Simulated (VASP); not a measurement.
OSZICAR of a VASP run on Na2S (antifluorite):

File OSZICAR:
```
       N       E                     dE             d eps       ncg     rms          rms(c)
DAV:   1     0.155353048049E+03    0.15535E+03   -0.10463E+04   560   0.147E+03
DAV:   2     0.683153370269E+01   -0.14852E+03   -0.14580E+03   584   0.367E+02
DAV:   3    -0.552773246017E+01   -0.12359E+02   -0.12309E+02   716   0.103E+02
DAV:   4    -0.576103528904E+01   -0.23330E+00   -0.23316E+00   644   0.153E+01
DAV:   5    -0.576556805637E+01   -0.45328E-02   -0.45325E-02   730   0.218E+00    0.378E+00
DAV:   6    -0.471979409457E+01    0.10458E+01   -0.26334E+00   566   0.752E+00    0.286E+00
DAV:   7    -0.466277129975E+01    0.57023E-01   -0.26332E-01   602   0.280E+00    0.222E+00
DAV:   8    -0.465436330661E+01    0.84080E-02   -0.35787E-02   572   0.198E+00    0.808E-01
DAV:   9    -0.465420376302E+01    0.15954E-03   -0.90173E-04   752   0.242E-01    0.518E-01
DAV:  10    -0.465410585424E+01    0.97909E-04   -0.10320E-03   578   0.342E-01    0.417E-02
DAV:  11    -0.465410193225E+01    0.39220E-05   -0.84448E-05   650   0.707E-02    0.211E-02
DAV:  12    -0.465410441838E+01   -0.24861E-05   -0.69666E-06   596   0.463E-02    0.113E-02
DAV:  13    -0.465410477371E+01   -0.35534E-06   -0.85435E-07   650   0.990E-03    0.727E-03
DAV:  14    -0.465410474774E+01    0.25971E-07   -0.31417E-07   594   0.527E-03
   1 F= -.46541047E+01 E0= -.46541047E+01  d E =0.000000E+00
```

Task: Which electronic solver shows in the log?

Result: It is blocked Davidson (ALGO = Normal, or the opening steps of other solvers). The INCAR had ALGO = Normal.

Task: Can the final energy be trusted as converged?

Result: Self-consistency was reached. It stopped with EDIFF = 1E-7, NELM = 100 (vdW-DF2, plane waves, VASP's PBE PAW potentials (set 64)).

The compound is Na2S in the antifluorite structure. It was relaxed first.
